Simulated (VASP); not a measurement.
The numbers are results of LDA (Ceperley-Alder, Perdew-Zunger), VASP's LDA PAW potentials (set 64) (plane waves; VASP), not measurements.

VASP ran on this input.

**KPOINTS_OPT**
```
k-points along high-symmetry lines
15
Line-mode
Reciprocal
  0.000000   0.000000   0.000000 ! GAMMA
  0.500000   0.500000   0.000000 ! S

  0.000000   0.000000   0.000000 ! GAMMA
  0.000000   0.000000   0.500000 ! Z

  0.000000   0.000000   0.000000 ! GAMMA
  0.500000   0.000000   0.000000 ! X

  0.000000   0.000000   0.000000 ! GAMMA
  0.000000   0.500000   0.000000 ! Y

  0.000000   0.000000   0.000000 ! GAMMA
  0.500000   0.000000   0.500000 ! U

  0.000000   0.000000   0.000000 ! GAMMA
  0.000000   0.500000   0.500000 ! T

  0.500000   0.500000   0.000000 ! S
  0.500000   0.500000   0.500000 ! R

  0.000000   0.000000   0.500000 ! Z
  0.500000   0.500000   0.500000 ! R
```

File KPOINTS:
```
Automatic mesh
0
Gamma
5 7 7
0 0 0
```

INCAR:
```
! general
SYSTEM   =  HgTe
PREC     =  Accurate
ENCUT    =  400
LREAL    =  .FALSE.   ! projection in real space or not
LASPH    =  .TRUE.   ! aspherical one-centre terms

! electronic loop
EDIFF    =  1E-6   ! SCF stop (eV)
NELM     =  100
ALGO     =  Normal   ! blocked Davidson
LMAXMIX  =  6   ! l cut-off of mixed one-centre charges

! smearing
ISMEAR   =  1   ! Methfessel-Paxton
SIGMA    =  0.1

! ions
ISIF     =  2   ! forces and stress, cell fixed

! output
LWAVE    =  .TRUE.
LCHARG   =  .FALSE.
LORBIT   =  11   ! lm-projected
```

File POSCAR:
```
HgTe
1
    6.4957849368     0.0000000000     0.0000000000
    0.0000000000     4.5649998338     0.0000000000
    0.0000000000     0.0000000000     4.5371375616
Hg Te
2 2
Direct
  0.9994749936   0.0000000000   0.0000000000
  0.4994749936   0.5000000000   0.5000000000
  0.2505250064   0.0000000000   0.5000000000
  0.7505250064   0.5000000000   0.0000000000
```

POTCAR, in this order: Hg Te (LDA.64 set). Program: vasp_std.

The resulting files:

OUTCAR:
```
 ion  position               nearest neighbor table
   1  0.999  0.000  0.000-   3 2.79   3 2.79   4 2.80   4 2.80
   2  0.499  0.500  0.500-   4 2.79   4 2.79   3 2.80   3 2.80
   3  0.251  0.000  0.500-   1 2.79   1 2.79   2 2.80   2 2.80
   4  0.751  0.500  0.000-   2 2.79   2 2.79   1 2.80   1 2.80
  LATTYP: Found a simple orthorhombic cell.
 ALAT       =     4.5371375616
 B/A-ratio  =     1.0061409362
 C/A-ratio  =     1.4316923057
 Subroutine PRICEL returns following result:
  LATTYP: Found a body centered orthorhombic cell.
 ALAT       =     4.5371375616
 B/A-ratio  =     1.0061409362
 C/A-ratio  =     1.4316923057
 Subroutine GETGRP returns: Found  4 space group operations
The static configuration has the point symmetry C_2v.
The dynamic configuration has the point symmetry C_2v.
 Subroutine INISYM returns: Found  4 space group operations
 Subroutine IBZKPT returns following result:
 Found     48 irreducible k-points:

 Following reciprocal coordinates:
            Coordinates               Weight
  0.000000  0.000000  0.000000      1.000000
  0.200000  0.000000  0.000000      2.000000
...
```

File OSZICAR:
```
       N       E                     dE             d eps       ncg     rms          rms(c)
DAV:   1     0.210862851952E+03    0.21086E+03   -0.13923E+04  2112   0.115E+03
DAV:   2     0.690587975148E+00   -0.21017E+03   -0.20500E+03  2352   0.293E+02
DAV:   3    -0.103775953426E+02   -0.11068E+02   -0.11008E+02  2472   0.683E+01
DAV:   4    -0.105299258873E+02   -0.15233E+00   -0.15227E+00  2712   0.739E+00
DAV:   5    -0.105313418577E+02   -0.14160E-02   -0.14159E-02  2538   0.740E-01    0.113E+01
DAV:   6    -0.101005833383E+02    0.43076E+00   -0.11571E+00  2274   0.127E+01    0.857E+00
DAV:   7    -0.100809444025E+02    0.19639E-01   -0.38685E-01  2226   0.378E+00    0.273E+00
DAV:   8    -0.100729486837E+02    0.79957E-02   -0.53823E-02  2238   0.249E+00    0.919E-01
DAV:   9    -0.100728499795E+02    0.98704E-04   -0.44796E-03  2400   0.688E-01    0.288E-01
DAV:  10    -0.100727010555E+02    0.14892E-03   -0.57066E-04  2438   0.234E-01    0.500E-02
DAV:  11    -0.100727029883E+02   -0.19327E-05   -0.22575E-04  2178   0.131E-01    0.513E-02
DAV:  12    -0.100727002908E+02    0.26975E-05   -0.12977E-05  2406   0.327E-02    0.436E-02
DAV:  13    -0.100726975936E+02    0.26972E-05   -0.10195E-05  2208   0.226E-02    0.190E-02
DAV:  14    -0.100726975734E+02    0.20244E-07   -0.18682E-06  1140   0.118E-02
   1 F= -.10072698E+02 E0= -.10072641E+02  d E =-.168950E-03
       N       E                     dE             ncg
       N       E                     dE             ncg
       N       E                     dE             ncg
```

File OUTCAR:
```
------------------------ aborting loop because EDIFF is reached ----------------------------------------
  FORCE on cell =-STRESS in cart. coord.  units (eV):
  Direction    XX          YY          ZZ          XY          YZ          ZX
  --------------------------------------------------------------------------------------
  Total       -0.2807635     -0.2506778      0.0172206      0.0000000      0.0000000      0.0000000
  in kB       -3.3434654     -2.9851904      0.2050711      0.0000000      0.0000000      0.0000000
  external PRESSURE =      -2.0411949 kB  Pullay stress =       0.0000000 kB
  volume of cell :      134.54
      direct lattice vectors                 reciprocal lattice vectors
     6.495784937  0.000000000  0.000000000     0.153945983  0.000000000  0.000000000
     0.000000000  4.564999834  0.000000000     0.000000000  0.219058058  0.000000000
     0.000000000  0.000000000  4.537137562     0.000000000  0.000000000  0.220403280
 POSITION                                       TOTAL-FORCE (eV/Angst)
 -----------------------------------------------------------------------------------
      6.49237      0.00000      0.00000        -0.008069      0.000000      0.000000
      3.24448      2.28250      2.26857        -0.008069     -0.000000      0.000000
      1.62736      0.00000      2.26857         0.008069      0.000000      0.000000
      4.87525      2.28250      0.00000         0.008069     -0.000000      0.000000
 -----------------------------------------------------------------------------------
    total drift:                               -0.000018     -0.000000     -0.000000
  FREE ENERGIE OF THE ION-ELECTRON SYSTEM (eV)
  ---------------------------------------------------
  free  energy   TOTEN  =       -10.0726975734 eV

  energy  without entropy=      -10.0725286230  energy(sigma->0) =      -10.07264126

 total charge

# of ion       s       p       d       tot
------------------------------------------
    1        0.757   0.428   9.350  10.535
    2        0.757   0.428   9.350  10.535
    3        1.376   1.973   0.035   3.384
    4        1.376   1.973   0.035   3.384
--------------------------------------------------
tot          4.267   4.801  18.771  27.839
```
(Selected blocks of OUTCAR.)

The compound is HgTe in the zinc blende structure. This cell is a film held at an in-plane strain of +1 % and +0 %.
